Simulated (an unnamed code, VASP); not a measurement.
# Cu (Cu wire along [110], 8 atoms a period): VASP beside the unnamed code

Aim: how closely do two programs agree when they are given the same cell, functional and k mesh? Of the first pair: The structure shown is the start of the unnamed-code relaxation below; VASP solves that cell, so the two are compared at the walk's first step.

Method: plane waves, with VASP 6.6.1 beside it; PBE, in the unnamed code.

### 1. Starting point

The cell holds 8 atoms: 8 Cu. Its edges and angles: a = 12.245 Å, b = 11.934 Å, c = 2.567 Å, α = 90.0°, β = 90.0°, γ = 90.0°. Vacuum lies along a and b. The structure's axis is c.

### 2. The unnamed code: relaxation, PBE

The unnamed code runs on its default PAW (the set named soft_2) files.

The two programs are compared at the cell with which this relaxation starts, whose forces are those of its first step.

The input, input.yaml:

```yaml
crystal:
  lattice:
    - [12.245, 0.0, 0.0]
    - [0.0, 11.934, 0.0]
    - [0.0, 0.0, 2.5667976157]
  atoms:
    - { symbol: Cu, position: [0.425888118, 0.392441663, 0.0] }
    - { symbol: Cu, position: [0.722335647, 0.392441663, 0.0] }
    - { symbol: Cu, position: [0.277664353, 0.499983041, 0.5] }
    - { symbol: Cu, position: [0.574111882, 0.284900285, 0.5] }
    - { symbol: Cu, position: [0.574111882, 0.499983041, 0.5] }
    - { symbol: Cu, position: [0.574111882, 0.715065798, 0.5] }
    - { symbol: Cu, position: [0.425888118, 0.60752442, 0.0] }
    - { symbol: Cu, position: [0.722335647, 0.60752442, 0.0] }
kpoints:
  mp_grid: { grid: [1, 1, 32] }
scf:
  occupations: { method: fermi_dirac, width: 0.05 }
hamiltonian:
  xc: pbe
relax:
  cell: { fix: [a, b, alpha, beta, gamma] }
  max_steps: 60
```

Run with:

```console
dft run input.yaml --threads 8 --pin off --max-ram 16384MiB --backend cpu --events-out ev --progress --plain --runs-dir out
```

Numbers of over 12 decimals in the logs are rounded to 6 here.

The program printed:

```text
Engine: dft, x86_64-unknown-linux-gnu
Pseudopotentials: kind: paw
Pseudopotential: Cu, paw, valence charge 19, recommended cutoff 420 eV (normal), Cu.paw
Functional definition: PBE
  parameter kappa = 0.804
  parameter beta = 0.066725
  exchange = pbe_x(kappa = kappa, mu = beta*pi^2/3)
  correlation = pbe_c(beta = beta)
Crystal: 8 atoms, lattice volume = 375.091 Å³
Basis set: ecut = 420 eV, 7375 PW (Γ), exchange–correlation on 180×160×36 points (8 copies of the dense FFT grid, shifted against one another)
Bands: 92, of which v1, the nominal top of the filled ones, is band 76 counted from 1 (75 counted from 0)
Symmetry: 4 space group operations
Space group: Pmm2 (ITA 25), of the structure as read, at distance tolerance 7.2e-5 Å
k-points: 17 of 32
Non-local potential: Cu, projectors of the file, l = 0: 3, l = 1: 2, l = 2: 3, l = 3: 1
PAW form: soft (Blöchl's): semilocal exchange-correlation on the pseudo side does not see the compensation charge
PAW one-centre angular grid: Cu, 590 points (default); XC on 64 Gauss nodes
Initial density: superposition of atomic densities (neutral atoms: chi_scale 0, normalization atom), corrected by the library's trained network
Initial wavefunctions: pseudopotential atomic-orbital guess
Functional: x = pbe(κ = 0.804, μ = 0.219515), c = pbe(β = 0.066725)
SCF iter   1: F=—  HF=-52995.922602 eV  |F-HF|=—  |Δ(HF+E_count)|=         —  Δρ=2.22e-3  dr2=3.50e-2  ethr=1.77e-3  ⟨swp⟩=7.2  Hψ=6350  notcnv=0  defer=38
preconditioner: auto → LDOS  [metal: Δε(μ)=0.101 eV  Ē_g=6.844 eV  σ=0.050 eV  W_gap=0.44  n_scr=68 (ndim 8)  ℏωp=18.0 eV  f_vac=0.645  D(μ)=2.14/eV (n_scr^D=8)  β→1.0]
SCF iter   2: F=—  HF=-52995.944697 eV  |F-HF|=—  |Δ(HF+E_count)|=   2.21e-2  Δρ=5.10e-3  dr2=7.00e-2  ethr=2.30e-5  ⟨swp⟩=2.7  Hψ=3264  notcnv=0  defer=153
SCF iter   3: F=—  HF=-52995.935908 eV  |F-HF|=—  |Δ(HF+E_count)|=   8.79e-3  Δρ=3.52e-3  dr2=2.70e-2  ethr=2.30e-5  ⟨swp⟩=2.0  Hψ=2822  notcnv=0  defer=153
SCF iter   4: F=—  HF=-52995.930220 eV  |F-HF|=—  |Δ(HF+E_count)|=   5.69e-3  Δρ=7.38e-4  dr2=1.52e-3  ethr=1.78e-5  ⟨swp⟩=2.0  Hψ=2229  notcnv=0  defer=153
SCF iter   5: F=—  HF=-52995.929894 eV  |F-HF|=—  |Δ(HF+E_count)|=   3.26e-4  Δρ=3.09e-4  dr2=2.31e-4  ethr=1.00e-6  ⟨swp⟩=2.0  Hψ=2662  notcnv=0  defer=153
SCF iter   6: F=—  HF=-52995.929860 eV  |F-HF|=—  |Δ(HF+E_count)|=   3.40e-5  Δρ=7.31e-5  dr2=1.87e-5  ethr=1.52e-7  ⟨swp⟩=2.0  Hψ=2123  notcnv=0  defer=153
SCF iter   7: F=—  HF=-52995.930055 eV  |F-HF|=—  |Δ(HF+E_count)|=   1.95e-4  Δρ=6.27e-5  dr2=1.09e-5  ethr=1.23e-8  ⟨swp⟩=2.0  Hψ=2179  notcnv=0  defer=153
SCF iter   8: F=—  HF=-52995.930055 eV  |F-HF|=—  |Δ(HF+E_count)|=   8.01e-7  Δρ=1.87e-5  dr2=1.12e-6  ethr=7.19e-9  ⟨swp⟩=2.0  Hψ=2034  notcnv=0  defer=153
SCF iter   9: F=-52995.930055 eV  HF=-52995.930055 eV  |F-HF|=5.36e-8  |Δ(HF+E_count)|=   2.22e-7  Δρ=4.39e-6  dr2=6.18e-8  ethr=6.58e-11  ⟨swp⟩=3.6  Hψ=6114  notcnv=0
SCF 1 converged in 9 iterations: F = -52995.930055 eV  dr2 = 6.18e-8
  greatest PAW one-centre occupation: 1.000 electrons in one spin orbital (limit 2), on the Cu atom at site 2 (counted from 0), in its partial waves of l = 0
relax step   1: F+E_penalty+E_count = -52995.93005493 eV  Δ(F+E_penalty+E_count) = +0.000e0 eV  max|allowed force component| = 6.533e-1 eV/Å  Δτ_max = 0.0000 Å  P = -1.920 GPa  Ω = 375.091 Å³  fix = [a, b, alpha, beta, gamma]  reactions: a -1.753, b -1.364 GPa  (9 SCF iters, dr2 threshold 1.00e-7 eV, accepted)
[...]
relax step   4: F+E_penalty+E_count = -52996.12625286 eV  Δ(F+E_penalty+E_count) = +1.342e-2 eV  max|allowed force component| = 1.993e-1 eV/Å  Δτ_max = 0.1045 Å  P = -0.261 GPa  Ω = 363.412 Å³  energy of the carried Pulay correction = +2.226e-3 eV  fix = [a, b, alpha, beta, gamma]  (9 SCF iters, dr2 threshold 3.95e-7 eV, rejected (line search))
[...]
relax step   5: F+E_penalty+E_count = -52996.14253134 eV  Δ(F+E_penalty+E_count) = -2.855e-3 eV  max|allowed force component| = 4.457e-3 eV/Å  Δτ_max = 0.0164 Å  P = -0.043 GPa  Ω = 363.547 Å³  energy of the carried Pulay correction = +2.200e-3 eV  fix = [a, b, alpha, beta, gamma]  reactions: a -0.055, b -0.076 GPa  (14 SCF iters, accepted)
[...]
relax step   6: F+E_penalty+E_count = -52996.13954101 eV  Δ(F+E_penalty+E_count) = +2.990e-3 eV  max|allowed force component| = 4.657e-3 eV/Å  Δτ_max = 0.0000 Å  P = -0.033 GPa  Ω = 363.547 Å³  fix = [a, b, alpha, beta, gamma]  reactions: a -0.048, b -0.071 GPa  stress off target by 1.93e-2 GPa on what of the cell is left free  SCF on the basis re-selected at this cell (its energy is not comparable with the rows above)  (9 SCF iters)
basis re-selected at this cell: Δ(F+E_penalty+E_count) = +2.990e-3 eV, ΔP = +0.010 GPa vs the last step (what re-selecting the basis moved, of the pressure what is left beyond the Pulay correction that the steps carried, after the strain that the cell walked since its last selection, with what the two solves' SCF thresholds leave and, on support functions, any second-order correction that the steps lacked; it is no m [...]
SCF converged after 9 iterations
Free energy (F): -52996.139541 eV
Harris-Foulkes:  -52996.139541 eV  (|F-HF|=1.67e-10)
Internal energy: -52996.119648 eV  (E = F + TS)
E sigma→0 (E₀):  -52996.129594 eV
Entropy (-TS):   -0.019893 eV (-2.487 meV/atom)
Fermi energy:    1.082420 eV
--- Per-component energies (eV) ---
  E_band       = -5200.809726
  E_kinetic    = 2398.512622
  E_local      = -128652.907788  (includes V_loc(G=0)·N_el)
  E_nonlocal   = 3145.321786
  E_hartree    = 61239.741101
  E_xc         = -706.312104
  E_vxc        = -910.406352  (∫ρ·V_xc dr)
  E_paw        = -13327.868653  (= ΣΔE_a)
  E_vpaw       = -3660.815017  (= ΣTr[D̂ρ^β])
  E_aug_tail   = 0.002296  (compensation charges beyond the density's cutoff)
  E_ewald      = 22907.391093
  E_smearing   = -0.019893  (= −TS)
  E_closure    = -0.000000  (closes the sum)
  Σ components = -52996.139541   (vs F -52996.139541, Δ=0.00e0)
--- Forces (eV/Å), atoms counted from 1 ---
  atom   1  Cu    -0.00018707    -0.00417814     0.00000000
  atom   2  Cu    -0.00132176     0.00314867     0.00000000
  atom   3  Cu    -0.00465728     0.00000000     0.00000000
  atom   4  Cu     0.00172685     0.00003466     0.00000000
  atom   5  Cu     0.00422150     0.00000000     0.00000000
  atom   6  Cu     0.00172685    -0.00003466     0.00000000
  atom   7  Cu    -0.00018707     0.00417814     0.00000000
  atom   8  Cu    -0.00132176    -0.00314867     0.00000000
  max |Σ_I F_I| component: 2.64e-7 eV/Å
--- Stress (GPa, compression-positive) ---
       -0.048347       0.000000       0.000000
        0.000000      -0.070666       0.000000
        0.000000       0.000000       0.019339
  P = ⅓ Tr σ = -0.0332 GPa (-0.332 kbar)
--- Relaxed structure (5 steps of the walk, 4 accepted, 1 SCFs on fresh bases) ---
  F+E_penalty+E_count = -52996.13954101 eV   max|allowed force component| = 4.657e-3 eV/Å   (the final SCF, on the basis selected at the relaxed cell)
  cell:  # Å, volume = 363.5473 Å³
    - [12.245, 0.0, 0.0]
    - [0.0, 11.934, 0.0]
    - [0.0, 0.0, 2.487803]
  atoms:
    - { symbol: Cu, position: [0.425775, 0.389591, 0.0] }
    - { symbol: Cu, position: [0.717479, 0.394620, 0.0] }
    - { symbol: Cu, position: [0.289323, 0.499983, 0.500000] }
    - { symbol: Cu, position: [0.573711, 0.290116, 0.500000] }
    - { symbol: Cu, position: [0.573194, 0.499983, 0.500000] }
    - { symbol: Cu, position: [0.573711, 0.709850, 0.500000] }
    - { symbol: Cu, position: [0.425775, 0.610375, 0.0] }
    - { symbol: Cu, position: [0.717479, 0.605347, 0.0] }
```

The job ended after 1.7 min (8 threads of Intel Xeon at 2.50GHz (Skylake/Cascade Lake), shared host; peak memory 1.7 GiB).

In the SCF lines HF is the Harris–Foulkes energy and dr2 the Hartree energy of the density residual, in eV; the loop may stop once dr2 is under the threshold and the program's other checks hold. Hψ counts applications of the Hamiltonian.

### 3. VASP: single point, PBE, start cell, pair 1

The same cell, functional, mesh and smearing now go to VASP, with its own data sets.

Lines of VASP's logs that name or quote its potential files are left out.

The input, INCAR:

```
SYSTEM = Cu
PREC = Accurate
ENCUT = 520
EDIFF = 1E-06
NELM = 120
ISMEAR = -1
SIGMA = 0.05
LREAL = .FALSE.
ALGO = Normal
GGA = PE
NBANDS = 54
LASPH = .TRUE.
LORBIT = 11
LWAVE = .FALSE.
LCHARG = .FALSE.
ISIF = 2
GGA_COMPAT = .FALSE.
KPAR = 2
```

The input, POSCAR:

```
Cu
1.0
   12.2450000000      0.0000000000      0.0000000000
    0.0000000000     11.9340000000      0.0000000000
    0.0000000000      0.0000000000      2.5667980000
Cu
8
Direct
    0.4258881176      0.3924416792      0.0000000000
    0.7223356472      0.3924416792      0.0000000000
    0.2776643528      0.4999830736      0.5000000000
    0.5741118824      0.2849002849      0.5000000000
    0.5741118824      0.4999830736      0.5000000000
    0.5741118824      0.7150657784      0.5000000000
    0.4258881176      0.6075243841      0.0000000000
    0.7223356472      0.6075243841      0.0000000000
```

The input, KPOINTS:

```
Automatic mesh
0
Gamma
1 1 32
0 0 0
```

Potentials, in the order of the species: Cu (PBE family, release 64).

Run with:

```console
mpirun -np 2 vasp_std
```

The program printed:

```text
[banner, memory and clock lines left out]
running    2 mpi-ranks, on    1 nodes
 distrk:  each k-point on    1 cores,    2 groups
 distr:  one band on    1 cores,    1 groups

 POSCAR found type information on POSCAR Cu
 POSCAR found :  1 types and       8 ions
 LDA part: xc-table for (Slater+PW92), standard interpolation
 POSCAR, INCAR and KPOINTS ok, starting setup
 FFT: planning ... GRIDC
 FFT: planning ... GRID_SOFT
 FFT: planning ... GRID
 WAVECAR not read
 entering main loop
       N       E                     dE             d eps       ncg     rms          rms(c)
DAV:   1     0.724452735237E+03    0.72445E+03   -0.35423E+04  1836   0.174E+03
DAV:   2     0.344388600037E+02   -0.69001E+03   -0.66778E+03  1836   0.380E+02
DAV:   3    -0.262445171603E+02   -0.60683E+02   -0.56775E+02  2004   0.167E+02
DAV:   4    -0.292817562446E+02   -0.30372E+01   -0.29877E+01  2060   0.458E+01
DAV:   5    -0.293709036931E+02   -0.89147E-01   -0.89109E-01  2140   0.578E+00    0.177E+01
DAV:   6    -0.271946715791E+02    0.21762E+01   -0.64304E+01  2056   0.109E+02    0.105E+01
DAV:   7    -0.245077363906E+02    0.26869E+01   -0.13005E+01  2130   0.560E+01    0.185E+00
DAV:   8    -0.245707160925E+02   -0.62980E-01   -0.20446E+00  2122   0.376E+01    0.218E+00
DAV:   9    -0.245263238199E+02    0.44392E-01   -0.49084E-01  2268   0.210E+01    0.145E+00
DAV:  10    -0.244953146248E+02    0.31009E-01   -0.13388E-01  2570   0.523E+00    0.492E-01
DAV:  11    -0.244924786089E+02    0.28360E-02   -0.31929E-02  2296   0.513E+00    0.244E-01
DAV:  12    -0.244916381118E+02    0.84050E-03   -0.14832E-02  2130   0.299E+00    0.213E-01
DAV:  13    -0.244899651471E+02    0.16730E-02   -0.67484E-03  2298   0.125E+00    0.820E-02
DAV:  14    -0.244898582277E+02    0.10692E-03   -0.12541E-03  2126   0.121E+00    0.682E-02
DAV:  15    -0.244896083747E+02    0.24985E-03   -0.81285E-04  2648   0.664E-01    0.400E-02
DAV:  16    -0.244896584317E+02   -0.50057E-04   -0.65835E-04  2066   0.613E-01    0.409E-02
DAV:  17    -0.244897302996E+02   -0.71868E-04   -0.16669E-04  2456   0.278E-01    0.366E-02
DAV:  18    -0.244898629542E+02   -0.13265E-03   -0.20777E-04  2050   0.259E-01    0.110E-02
DAV:  19    -0.244901286968E+02   -0.26574E-03   -0.12571E-04  2052   0.142E-01    0.332E-02
DAV:  20    -0.244901646173E+02   -0.35920E-04   -0.74427E-05  2100   0.144E-01    0.708E-03
DAV:  21    -0.244902186294E+02   -0.54012E-04   -0.35409E-05  2086   0.749E-02    0.980E-03
DAV:  22    -0.244902247224E+02   -0.60931E-05   -0.12265E-05  2060   0.476E-02    0.272E-03
DAV:  23    -0.244902262588E+02   -0.15363E-05   -0.11313E-06  1224   0.201E-02    0.902E-04
DAV:  24    -0.244902264783E+02   -0.21953E-06   -0.13896E-07  1164   0.615E-03
   1 F= -.24490226E+02 E0= -.24481022E+02  d E =-.184083E-01
```

OUTCAR, selected parts (step 3):

```text
ion  position               nearest neighbor table
   1  0.426  0.392  0.000-   7 2.57   4 2.57   4 2.57   5 2.57   5 2.57   3 2.57   3 2.57
   2  0.722  0.392  0.000-   8 2.57   4 2.57   4 2.57   5 2.57   5 2.57
   3  0.278  0.500  0.500-   7 2.57   7 2.57   1 2.57   1 2.57
   4  0.574  0.285  0.500-   1 2.57   1 2.57   2 2.57   2 2.57   5 2.57
   5  0.574  0.500  0.500-   6 2.57   7 2.57   7 2.57   8 2.57   8 2.57   1 2.57   1 2.57   2 2.57
                             2 2.57   4 2.57
   6  0.574  0.715  0.500-   5 2.57   7 2.57   7 2.57   8 2.57   8 2.57
   7  0.426  0.608  0.000-   1 2.57   5 2.57   5 2.57   3 2.57   3 2.57   6 2.57   6 2.57
   8  0.722  0.608  0.000-   2 2.57   5 2.57   5 2.57   6 2.57   6 2.57

  LATTYP: Found a simple orthorhombic cell.
 ALAT       =     2.5667980000
 B/A-ratio  =     4.6493724867
 C/A-ratio  =     4.7705351181

 Subroutine GETGRP returns: Found  4 space group operations
 (whereof  2 operations were pure point group operations)

The static configuration has the point symmetry C_1h.
 The point group associated with its full space group is C_2v.

 Found     17 irreducible k-points:

   k-points           NKPTS =     17   k-points in BZ     NKDIM =     17   number of bands    NBANDS=     54

   dimension x,y,z NGX =    96 NGY =   90 NGZ =   20
   dimension x,y,z NGXF=   192 NGYF=  180 NGZF=   40

   ENCUT  =  520.0 eV  38.22 Ry    6.18 a.u.  22.77 22.19  4.77*2*pi/ulx,y,z

   NELECT =      88.0000    total number of electrons

 k-points in reciprocal lattice and weights: Automatic mesh
   0.00000000  0.00000000  0.00000000       0.031
   0.00000000  0.00000000  0.03125000       0.062
   0.00000000  0.00000000  0.06250000       0.062
   0.00000000  0.00000000  0.09375000       0.062
   0.00000000  0.00000000  0.12500000       0.062
   0.00000000  0.00000000  0.15625000       0.062
   0.00000000  0.00000000  0.18750000       0.062
   0.00000000  0.00000000  0.21875000       0.062
   0.00000000  0.00000000  0.25000000       0.062
[...]
0.00000000  0.00000000  0.46875000       0.062
   0.00000000  0.00000000  0.50000000       0.031

 average (electrostatic) potential at core
       1 -72.3043       2 -72.1068       3 -72.0331       4 -72.1060       5 -72.4956
       6 -72.1060       7 -72.3044       8 -72.1068

 E-fermi :  -1.3960

 k-point     1 :       0.0000    0.0000    0.0000
  band No.  band energies     occupation
    ...
     42      -2.7189      2.00000
     43      -2.6610      2.00000
     44      -2.6515      2.00000
     45      -2.4130      2.00000
     46      -2.1027      2.00000
     47      -0.6766      0.00000
     48      -0.5592      0.00000
     49      -0.5410      0.00000
     50      -0.1341      0.00000
     51       0.9381      0.00000
    ...

 k-point     2 :       0.0000    0.0000    0.0312
  band No.  band energies     occupation
    ...
     42      -2.7109      2.00000
     43      -2.6651      2.00000
     44      -2.6592      2.00000
     45      -2.3637      2.00000
     46      -2.0768      2.00000
     47      -0.6408      0.00000
     48      -0.5161      0.00000
     49      -0.5074      0.00000
     50      -0.1047      0.00000
     51       0.9713      0.00000
    ...

 k-point     3 :       0.0000    0.0000    0.0625
  band No.  band energies     occupation
    ...
     42      -2.7392      2.00000
     43      -2.6913      2.00000
     44      -2.6102      2.00000
     45      -2.2469      2.00000
     46      -2.0025      1.99999
     47      -0.5411      0.00000
     48      -0.4126      0.00000
     49      -0.3880      0.00000
     50      -0.0154      0.00000
     51       1.0694      0.00000
    ...

  Total       -3.8879836     -3.0341249     -5.8451627      0.0000000      0.0000000      0.0000000
  in kB      -16.6072792    -12.9600750    -24.9672479      0.0000000      0.0000000      0.0000000
  external PRESSURE =     -18.1782007 kB  Pullay stress =       0.0000000 kB

  energy-cutoff  :      520.00
  volume of cell :      375.09
      direct lattice vectors                 reciprocal lattice vectors
    12.245000000  0.000000000  0.000000000     0.081665986  0.000000000  0.000000000
     0.000000000 11.934000000  0.000000000     0.000000000  0.083794201  0.000000000
     0.000000000  0.000000000  2.566798000     0.000000000  0.000000000  0.389590455

 POSITION                                       TOTAL-FORCE (eV/Angst)
 -----------------------------------------------------------------------------------
      5.21500      4.68340      0.00000        -0.044042      0.062931      0.000000
      8.84500      4.68340      0.00000        -0.442463      0.111927      0.000000
      3.40000      5.96680      1.28340         0.621712     -0.000000      0.000000
      7.03000      3.40000      1.28340         0.029043      0.459004      0.000000
      7.03000      5.96680      1.28340         0.293212     -0.000000      0.000000
      7.03000      8.53359      1.28340         0.029043     -0.459004      0.000000
      5.21500      7.25020      0.00000        -0.044042     -0.062931      0.000000
      8.84500      7.25020      0.00000        -0.442463     -0.111927      0.000000
 -----------------------------------------------------------------------------------
    total drift:                               -0.001861     -0.000438      0.000008

  FREE ENERGIE OF THE ION-ELECTRON SYSTEM (eV)
  ---------------------------------------------------
  free  energy   TOTEN  =       -24.4902264783 eV

  energy  without entropy=      -24.4718181998  energy(sigma->0) =      -24.48102234

 total charge
# of ion       s       p       d       tot
------------------------------------------
    1        0.434   0.278   9.198   9.911
    2        0.438   0.213   9.226   9.876
    3        0.453   0.179   9.231   9.863
    4        0.442   0.217   9.215   9.873
    5        0.430   0.346   9.199   9.975
    6        0.442   0.217   9.215   9.873
    7        0.434   0.278   9.198   9.911
    8        0.438   0.213   9.226   9.876
--------------------------------------------------
tot          3.511   1.941  73.708  79.160

[... 3 further parts left out ...]
```

[end of part 1 of 2]

[Lines on the potential files, build, host, timing and source positions are cut from VASP's logs without a mark.]

[Logs are printed without paths, hosts, clocks, repeated set-up lines and the standing remarks that a program may print on its own settings, such as how far it seeks lower states.]

[Hosts, paths, dates, database ids (printed as entryN), source tags and the programs' standing remarks are cut or masked in the printed files.]

[VASP runs that did not converge can be left out without a line of their own.]
